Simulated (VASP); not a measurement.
# Si24HO48 (a cell with a defect) in VASP: single point with PBEsol

Aim: the single point of Si24HO48 (a cell with a defect) with PBEsol.

Program: VASP 6.6.1. These are calculated values, not measurements. Logs are shortened: lines on timing, memory, paths and dates and some standing lists are left out, and cuts for length are marked.

**1. The cell of the first run**

The cell holds a defect, 73 atoms: a = 9.902 Å, b = 9.902 Å, c = 10.886 Å, α = 90.00°, β = 90.00°, γ = 120.00°.

**2. Single point, PBEsol**

Contents of INCAR:

```
SYSTEM = Si24HO48
ALGO = Normal
EDIFF = 1E-6
ENCUT = 520
GGA = PS
ISIF = 2
ISMEAR = -1
ISYM = 0
LASPH = .TRUE.
LCHARG = .FALSE.
LREAL = Auto
LWAVE = .FALSE.
NBANDS = 234
NELECT = 386.0
NELM = 60
PREC = Accurate
SIGMA = 0.05
```

Contents of KPOINTS:

```
Automatic mesh
0
Gamma
  1 1 1
  0.25 0.25 0.25
```

Contents of POSCAR:

```
Si24HO48
1.0
    9.9016390000      0.0000000000      0.0000000000
   -4.9508190000      8.5750710000      0.0000000000
    0.0000000000      0.0000000000     10.8858800000
Si O H
24 48 1
Direct
    0.2282940000      0.9983670000      0.1646720000
    0.2348340000      0.9984420000      0.6684300000
    0.2341100000      0.4973770000      0.1693850000
    0.2774810000      0.5354860000      0.6545900000
    0.7377020000      0.9949160000      0.1615120000
    0.7375810000      0.0061390000      0.6735990000
    0.7329940000      0.4947520000      0.1690010000
    0.7375440000      0.4964320000      0.6644370000
    0.9979840000      0.2264700000      0.3332750000
    0.0198560000      0.2615180000      0.8217660000
    0.9940260000      0.7402960000      0.3323210000
    0.0039420000      0.7270380000      0.8326400000
    0.4950170000      0.2276390000      0.3337010000
    0.5018020000      0.2363980000      0.8334130000
    0.4969630000      0.7387660000      0.3321580000
    0.5018470000      0.7386970000      0.8447380000
    0.2680790000      0.2695350000      0.9980320000
    0.2552830000      0.2531080000      0.4990090000
    0.2657290000      0.7612650000      0.0033380000
    0.2620970000      0.7697110000      0.4970810000
    0.7731930000      0.2675070000      0.9948740000
    0.7616220000      0.2584070000      0.4980380000
    0.7683870000      0.7584690000      0.0004410000
    0.7581700000      0.7643080000      0.5030750000
    0.2059520000      0.1341320000      0.1026640000
    0.1977440000      0.1256860000      0.6094560000
    0.2006890000      0.6275690000      0.1092490000
    0.1927670000      0.6346230000      0.5993640000
    0.7163650000      0.1300890000      0.0970320000
    0.6982790000      0.1290690000      0.6064080000
    0.7040070000      0.6267310000      0.1074560000
    0.7098300000      0.6306450000      0.6066610000
    0.3616230000      0.0682490000      0.2705250000
    0.3655450000      0.0740600000      0.7763330000
    0.3635600000      0.5734240000      0.2770300000
    0.3553640000      0.5779970000      0.7988860000
    0.8626300000      0.0668490000      0.2724790000
    0.8824800000      0.0956460000      0.7666420000
    0.8632670000      0.5735360000      0.2763260000
    0.8695220000      0.5663990000      0.7714970000
    0.4194170000      0.2792520000      0.4424920000
    0.4316710000      0.2969760000      0.9412560000
    0.4233660000      0.8084530000      0.4281260000
    0.4371820000      0.8012700000      0.9571230000
    0.9226660000      0.2829440000      0.4397290000
    0.9368200000      0.3101450000      0.9312100000
    0.9201610000      0.7981900000      0.4387060000
    0.9284010000      0.7806270000      0.9416730000
    0.1265490000      0.1875900000      0.3882120000
    0.1393040000      0.2172620000      0.8910880000
    0.1324630000      0.7193430000      0.3884660000
    0.1402120000      0.7027030000      0.8915940000
    0.6312830000      0.2003770000      0.3895340000
    0.6369300000      0.2094630000      0.8915110000
    0.6278700000      0.7093790000      0.3956610000
    0.6368470000      0.7045900000      0.8950550000
    0.0729400000      0.3604790000      0.2278570000
    0.1007960000      0.3908150000      0.7188350000
    0.0624490000      0.8696980000      0.2230370000
    0.0747900000      0.8611090000      0.7279130000
    0.5702820000      0.3623190000      0.2285880000
    0.5744240000      0.3654330000      0.7247310000
    0.5737900000      0.8620310000      0.2190040000
    0.5835290000      0.8827090000      0.7476920000
    0.2997110000      0.4289590000      0.0646320000
    0.2757030000      0.4113690000      0.5491210000
    0.2837380000      0.9205060000      0.0601810000
    0.2980290000      0.9338550000      0.5592070000
    0.7945410000      0.4222710000      0.0641760000
    0.7909840000      0.4220750000      0.5550840000
    0.8031440000      0.9225170000      0.0597750000
    0.7862430000      0.9228160000      0.5677030000
    0.4387740000      0.6554550000      0.6049710000
```

Potentials or basis: VASP PAW PBE potentials, release 64 (Si, O, H).

Started as:

```sh
$ cat potpaw_PBE.64/Si/POTCAR potpaw_PBE.64/O/POTCAR potpaw_PBE.64/H/POTCAR > POTCAR
$ mpirun -np 1 vasp_std > vasp.out
```

OUTCAR:

```text
SYSTEM = Si24HO48
   EDIFF = 1E-6
   ENCUT = 520
   GGA = PS
   ISIF = 2
   ISMEAR = -1
   ISYM = 0
   LASPH = .TRUE.
   LREAL = Auto
   NELECT = 386.0
   NELM = 60
   PREC = Accurate

 ion  position               nearest neighbor table
   1  0.228  0.998  0.165-  25 1.62  67 1.62  59 1.62  33 1.62  11 3.05  13 3.09  17 3.10  19 3.10

   2  0.235  0.998  0.668-  26 1.61  68 1.62  60 1.62  34 1.63  18 3.05  20 3.05  12 3.08  14 3.09

   3  0.234  0.497  0.169-  35 1.62  65 1.62  57 1.62  27 1.62  19 3.06  15 3.07  17 3.07   9 3.09

   4  0.277  0.535  0.655-  73 1.54  66 1.68  28 1.69  36 1.71  58 1.76  20 2.95  16 2.97
   5  0.738  0.995  0.162-  29 1.62  37 1.62  63 1.62  71 1.62  23 3.06   9 3.08  15 3.09  21 3.12

   6  0.738  0.006  0.674-  38 1.61  64 1.61  72 1.62  30 1.63  22 3.06  24 3.12  10 3.12  16 3.12

   7  0.733  0.495  0.169-  31 1.62  61 1.62  69 1.62  39 1.62  23 3.06  11 3.08  13 3.09  21 3.12

   8  0.738  0.496  0.664-  32 1.61  62 1.62  70 1.62  40 1.62  14 3.07  22 3.07  12 3.08  24 3.10

   9  0.998  0.226  0.333-  37 1.62  49 1.62  45 1.62  57 1.63  18 3.02   5 3.08  22 3.09   3 3.09

  10  0.020  0.262  0.822-  58 1.58  38 1.64  50 1.64  46 1.65  17 3.09  21 3.11   6 3.12
  11  0.994  0.740  0.332-  51 1.61  47 1.62  39 1.62  59 1.63   1 3.05   7 3.08  24 3.09  20 3.09

  12  0.004  0.727  0.833-  52 1.62  60 1.62  40 1.62  48 1.63  19 3.07   2 3.08   8 3.08  23 3.10

  13  0.495  0.228  0.334-  41 1.61  33 1.62  53 1.62  61 1.63  22 3.08   1 3.09   7 3.09  18 3.09
[... 5 lines left out ...]
  16  0.502  0.739  0.845-  36 1.61  64 1.63  56 1.63  44 1.64   4 2.97  19 3.00  23 3.06   6 3.12

  17  0.268  0.270  0.998-  50 1.61  65 1.62  42 1.62  25 1.63  14 3.07   3 3.07  10 3.09   1 3.10

  18  0.255  0.253  0.499-  66 1.57  26 1.63  41 1.63  49 1.64   9 3.02   2 3.05  13 3.09
  19  0.266  0.761  0.003-  44 1.62  67 1.62  52 1.62  27 1.63  16 3.00   3 3.06  12 3.07   1 3.10

  20  0.262  0.770  0.497-  28 1.61  68 1.63  43 1.63  51 1.63   4 2.95   2 3.05  15 3.07  11 3.09

  21  0.773  0.268  0.995-  46 1.61  69 1.62  29 1.62  54 1.63  14 3.09  10 3.11   7 3.12   5 3.12
[... 53 lines left out ...]
  71  0.803  0.923  0.060-  23 1.62   5 1.62
  72  0.786  0.923  0.568-  24 1.61   6 1.62
  73  0.439  0.655  0.605-   4 1.54

IMPORTANT INFORMATION: All symmetrisations will be switched off!
NOSYMM: (Re-)initialisation of all symmetry stuff for point group C_1.

----------------------------------------------------------------------------------------

                                     Primitive cell

  volume of cell :     924.2902

  direct lattice vectors                    reciprocal lattice vectors
     9.901639000  0.000000000  0.000000000     0.100993381  0.058308549  0.000000000
    -4.950819000  8.575071000  0.000000000     0.000000000  0.116617110  0.000000000
     0.000000000  0.000000000 10.885880000     0.000000000  0.000000000  0.091862119

  length of vectors
     9.901639000  9.901638825 10.885880000     0.116617108  0.116617110  0.091862119

  position of ions in fractional coordinates (direct lattice)
     0.228294000  0.998367000  0.164672000
     0.234834000  0.998442000  0.668430000
     0.234110000  0.497377000  0.169385000
     0.277481000  0.535486000  0.654590000
     0.737702000  0.994916000  0.161512000
     0.737581000  0.006139000  0.673599000
[... 65 lines left out ...]
     0.786243000  0.922816000  0.567703000
     0.438774000  0.655455000  0.604971000

  ion indices of the primitive-cell ions
   primitive index   ion index
                 1           1
                 2           2
                 3           3
                 4           4
                 5           5
                 6           6
[... 65 lines left out ...]
                72          72
                73          73

----------------------------------------------------------------------------------------

 KPOINTS: Automatic mesh

Automatic generation of k-mesh.
 Grid dimensions read from file:
 generate k-points for:    1    1    1

 Generating k-lattice:

  Cartesian coordinates                     Fractional coordinates (reciprocal lattice)
     0.100993381  0.058308549  0.000000000     1.000000000 -0.000000000  0.000000000
     0.000000000  0.116617110  0.000000000     0.000000000  1.000000000  0.000000000
     0.000000000  0.000000000  0.091862119     0.000000000  0.000000000  1.000000000

  Length of vectors
     0.116617108  0.116617110  0.091862119

  Shift w.r.t. Gamma in fractional coordinates (k-lattice)
     0.250000000  0.250000000  0.250000000

 Subroutine IBZKPT returns following result:
 ===========================================

 Found      6 irreducible k-points:

 Following reciprocal coordinates:
            Coordinates               Weight
  0.250000  0.250000  0.250000      2.000000
 -0.250000  0.500000  0.250000      2.000000
  0.500000  0.250000  0.250000      2.000000
 -0.250000 -0.250000  0.250000      2.000000
  0.250000  0.500000  0.250000      2.000000
  0.500000 -0.250000  0.250000      2.000000
   k-points           NKPTS =      6   k-points in BZ     NKDIM =      6   number of bands    NBANDS=    234
   number of dos      NEDOS =    301   number of ions     NIONS =     73
   total plane-waves  NPLWV = 537600
   dimension x,y,z NGX =    80 NGY =   80 NGZ =   84
   dimension x,y,z NGXF=   160 NGYF=  160 NGZF=  168
   ions per type =              24  48   1
   NGX,Y,Z   is equivalent  to a cutoff of  13.43, 13.43, 12.83 a.u.
   NGXF,Y,Z  is equivalent  to a cutoff of  26.86, 26.86, 25.66 a.u.
 SYSTEM =  Si24HO48
   PREC   = accura    normal or accurate (medium, high low for compatibility)
   ISTART =      0    job   : 0-new  1-cont  2-samecut
   ICHARG =      2    charge: 1-file 2-atom 10-const
   ISPIN  =      1    spin polarized calculation?
   LNONCOLLINEAR =      F non collinear calculations
   LSORBIT =      F    spin-orbit coupling
   LASPH  =      T    aspherical Exc in radial PAW
   ENCUT  =  520.0 eV  38.22 Ry    6.18 a.u.  18.41 18.41 20.24*2*pi/ulx,y,z
   NELM   =     60;   NELMIN=  2; NELMDL= -5     # of ELM steps
   EDIFF  = 0.1E-05   stopping-criterion for ELM
   LREAL  =      T    real-space projection
   EDIFFG = 0.1E-04   stopping-criterion for IOM
   NSW    =      0    number of steps for IOM
   IBRION =     -1    ionic relax: 0-MD 1-quasi-New 2-CG
   NFREE  =      0    steps in history (QN), initial steepest desc. (CG)
   ISIF   =      2    stress and relaxation
   ISYM   =      0    0-nonsym 1-usesym 2-fastsym
   POTIM  = 0.5000    time-step for ionic-motion
   TEBEG  =    0.0;   TEEND  =   0.0 temperature during run
   PSTRESS=    0.0 pullay stress
   NELECT =     386.0000    total number of electrons
   NUPDOWN=      -1.0000    fix difference up-down
   EMIN   =  10.00;   EMAX   =-10.00  energy-range for DOS
   EFERMI =   0.00;   METHOD = LEGACY
   ISMEAR =    -1;   SIGMA  =   0.05  broadening in eV -4-tet -1-fermi 0-gaus
   EFERMI_NEDOS =   21; number of points for ismear=-14 and -15
   IALGO  =     38    algorithm
   IMIX   =      4    mixing-type and parameters
     AMIX     =   0.40;   BMIX     =  1.00
     AMIX_MAG =   1.60;   BMIX_MAG =  1.00
  volume/ion in A,a.u.               =      12.66        85.44
  Fermi-wavevector in a.u.,A,eV,Ry     =   1.223680  2.312420 20.373261  1.497392
  Thomas-Fermi vector in A             =   2.358782
   LORBIT       =      0    0 simple, 1 ext, 2 COOP (PROOUT), +10 PAW based schemes
   GGA     = PS    functional components
   LHFCALC =     F    Hartree Fock is set to
   AEXX    =    0.0000 exact exchange contribution
   IVDW    =     0    specifies the selected vdW correction
   LEPSILON=     F    determine dielectric tensor
   LRPA    =     F    only Hartree local field effects (RPA)
 non-spin polarized calculation
  energy-cutoff  :      520.00
  volume of cell :      924.29
 maximum number of plane-waves:     24895
 NGX is ok and might be reduce to    80
   NGX = 37   NGY = 37   NGZ = 41

 number of electron     385.9999985 magnetization

 Free energy of the ion-electron system (eV)
  ---------------------------------------------------
  ext. energy  EPLUGINS =         0.00000000
  ---------------------------------------------------
  free energy    TOTEN  =      -589.04092671 eV

  energy without entropy =     -589.04092671  energy(sigma->0) =     -589.04092671

 E-fermi :   4.2178     XC(G=0):  -9.3841

 val. band max:        3.0315465180   @ k =   0.5000  -0.2500   0.2500
 cond. band min:       7.4028762171   @ k =   0.2500   0.5000   0.2500
 fundamental gap:      4.3713296990
 Fermi energy:         4.2177732444

 k-point     1 :       0.2500    0.2500    0.2500
  band No.  band energies     occupation
      1     -18.3250      2.00000
      2     -18.2062      2.00000
      3     -18.1393      2.00000
      4     -18.0998      2.00000
      5     -18.0353      2.00000
      6     -17.9392      2.00000
[... 1237 lines left out ...]
    204       9.6483      0.00000
    205       9.7001      0.00000
 [bands above 205 left out]

------------------------ aborting loop because EDIFF is reached ----------------------------------------

  FORCE on cell =-STRESS in cart. coord.  units (eV):
  Direction    XX          YY          ZZ          XY          YZ          ZX
  --------------------------------------------------------------------------------------
  -------------------------------------------------------------------------------------
  Total       11.8691722     15.1777652     15.1483865     -3.8179971      3.0639535      3.1323506
  in kB       20.5741858     26.3093463     26.2584209     -6.6181685      5.3110990      5.4296595
  external PRESSURE =      24.3806510 kB  Pullay stress =       0.0000000 kB

 VOLUME and BASIS-vectors are now :
 -----------------------------------------------------------------------------
  energy-cutoff  :      520.00
  volume of cell :      924.29
      direct lattice vectors                 reciprocal lattice vectors
     9.901639000  0.000000000  0.000000000     0.100993381  0.058308549  0.000000000
    -4.950819000  8.575071000  0.000000000     0.000000000  0.116617110  0.000000000
     0.000000000  0.000000000 10.885880000     0.000000000  0.000000000  0.091862119

 POSITION                                       TOTAL-FORCE (eV/Angst)
 -----------------------------------------------------------------------------------
     -2.68225      8.56107      1.79260        -0.018735     -0.004085      0.004777
     -2.61786      8.56171      7.27645        -0.014575     -0.009059      0.016212
     -0.14435      4.26504      1.84390        -0.020461     -0.007021      0.003981
      0.09642      4.59183      7.12579        -0.031268     -0.025282     -0.006828
      2.37881      8.53148      1.75820        -0.020539     -0.001307     -0.001745
      7.27287      0.05264      7.33272        -0.010119     -0.004366     -0.010590
[... 65 lines left out ...]
      3.21640      7.91321      6.17995        -0.007933      0.017242      0.003586
      1.09954      5.62057      6.58564        -0.000172      0.001504      0.008690
 -----------------------------------------------------------------------------------
    total drift:                                0.012289      0.017402     -0.011598

  FREE ENERGIE OF THE ION-ELECTRON SYSTEM (eV)
  ---------------------------------------------------
  free  energy   TOTEN  =      -589.0409267097 eV

  energy  without entropy=     -589.0409267096  energy(sigma->0) =     -589.04092671
```

Wall time 55 min (1 thread of Intel Xeon Platinum 8259CL at 2.50GHz (Skylake/Cascade Lake), shared host); peak memory 1.5 GiB.

Results:

```
Free energy   : -589.0409 eV
Largest force : 0.107 eV/Å
```

Forces in eV/Å, atoms in the order of the input:
```
Si  -0.019 -0.004  0.005
Si  -0.015 -0.009  0.016
Si  -0.020 -0.007  0.004
Si  -0.031 -0.025 -0.007
Si  -0.021 -0.001 -0.002
Si  -0.010 -0.004 -0.011
Si  -0.016 -0.012  0.005
Si  -0.005 -0.003  0.004
Si  -0.011 -0.012 -0.005
Si   0.003 -0.044  0.037
Si  -0.001 -0.016 -0.005
Si   0.009 -0.017 -0.001
Si   0.010 -0.017 -0.014
Si   0.005 -0.012  0.002
Si   0.003  0.000 -0.013
Si   0.022  0.054  0.021
Si   0.013  0.010  0.011
Si   0.023 -0.033 -0.012
Si  -0.014  0.006  0.004
Si   0.027  0.028 -0.027
Si  -0.005  0.009  0.011
Si   0.008  0.016 -0.016
Si   0.021  0.013  0.011
Si  -0.010  0.004  0.006
O   -0.018  0.019  0.003
O   -0.022  0.014 -0.001
O   -0.022  0.009  0.002
O   -0.011 -0.035  0.050
O   -0.012  0.008  0.001
O   -0.016 -0.002  0.018
O   -0.024  0.012  0.001
O   -0.015  0.018  0.004
O    0.006 -0.015  0.014
O    0.003 -0.021  0.004
O    0.009 -0.014  0.014
O   -0.026 -0.080 -0.025
O    0.006 -0.018  0.018
O    0.012  0.002  0.021
O    0.008 -0.009  0.012
O    0.002 -0.023  0.008
O   -0.006  0.010  0.029
O    0.021  0.010  0.012
O    0.008  0.018  0.013
O    0.043  0.013  0.000
O    0.013  0.010  0.010
O    0.037  0.008 -0.016
O    0.016  0.012  0.009
O    0.016  0.003  0.008
O    0.038 -0.018  0.000
O   -0.004 -0.019 -0.021
O    0.029 -0.007  0.007
O    0.024 -0.009 -0.004
O    0.022 -0.011 -0.003
O    0.016 -0.008 -0.006
O    0.020 -0.008 -0.002
O    0.006 -0.017 -0.028
O   -0.016 -0.001 -0.013
O    0.023  0.071 -0.077
O   -0.022 -0.004 -0.008
O   -0.019  0.001 -0.015
O   -0.017 -0.005 -0.009
O   -0.021 -0.003 -0.008
O   -0.019 -0.010 -0.012
O   -0.021 -0.016  0.005
O    0.003  0.019 -0.010
O   -0.040  0.083  0.031
O    0.000  0.011 -0.017
O    0.005  0.021 -0.019
O    0.001  0.007 -0.011
O   -0.001  0.013 -0.013
O    0.001  0.019 -0.014
O   -0.008  0.017  0.004
H    0.000  0.002  0.009
```

Caveat: the k points lie up to 0.73 Å⁻¹ apart; the cell carries a net charge on a neutralising background, which shifts energy and pressure; the cell is charged against a uniform background, so pressure and absolute levels hang on convention; the PAW data sets were made with another functional, which shifts forces and pressure a little.
